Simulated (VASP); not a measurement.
VASP runs on TiB₂ (AlB2 type) share one base input (PBE GGA, plane waves, VASP's PBE PAW potentials (set 64)) and change the settings named in each case.

### KPOINTS
```
K-points
0
Gamma
 10 10 9
0 0 0
```

### INCAR
```
# general
SYSTEM   =  TiB2
PREC     =  Accurate
ENCUT    =  520
LREAL    =  .False.
LASPH    =  .True.

# electronic loop
EDIFF    =  1E-6
NELM     =  100
ALGO     =  Normal
LMAXMIX  =  4

# smearing
ISMEAR   =  1
SIGMA    =  0.1

# functional
GGA      =  PE

# ions
ISIF     =  2

# output
LWAVE    =  .False.
LCHARG   =  .False.
```

### POSCAR
```
TiB2
6.460
  0.2345201238  -0.4062007740   0.0000000000
  0.2345201238   0.4062007740   0.0000000000
  0.0000000000   0.0000000000   0.5000000000
Ti B
1 2
direct
  0.0000000000   0.0000000000   0.0000000000
  0.3333330000   0.6666670000   0.5000000000
  0.6666670000   0.3333330000   0.5000000000
```

POTCAR, in this order: Ti_sv B (PBE.64 set). Program: vasp_std.

| change | E(σ→0) (eV/atom) | pressure (GPa) | −TS (eV) | electronic steps |
|---|---|---|---|---|
| base run | -8.1418 | 0.21 | -0.0008 | 13 |
| AMIX = 0.1, BMIX = 1.0, IMIX = 4 | -8.1418 | -0.13 | -0.0008 | 17 |
| AMIX = 0.6, BMIX = 1.0, IMIX = 1 (not converged) | -8.2510 | 93.89 | -0.0003 | 100 |
| AMIX = 0.6, BMIX = 1.0, IMIX = 4 | -8.1418 | 0.15 | -0.0008 | 14 |
| AMIX = 0.1, BMIX = 0.0001, IMIX = 4 | -8.1418 | -0.13 | -0.0008 | 17 |
| AMIX = 0.2, BMIX = 3.0, IMIX = 1 | -8.1418 | 0.26 | -0.0008 | 45 |

Left out are runs that ran out of time, are held back, or changed the cell or the kind of run, fixed moments of cells without a moment, rows past the twelfth, gaps on odd meshes, pressures of charged cells and columns that move by less than the noise.

The compound is TiB2 in the AlB2 type structure. The cell was not relaxed at this level. Mixing settings change only the path to self-consistency, not the solution's pressure: the spread from -0.13 to 0.26 GPa among the converged runs is error left in the density when the loop stops at EDIFF. The energy and pressure of the unconverged run are not results for TiB2.
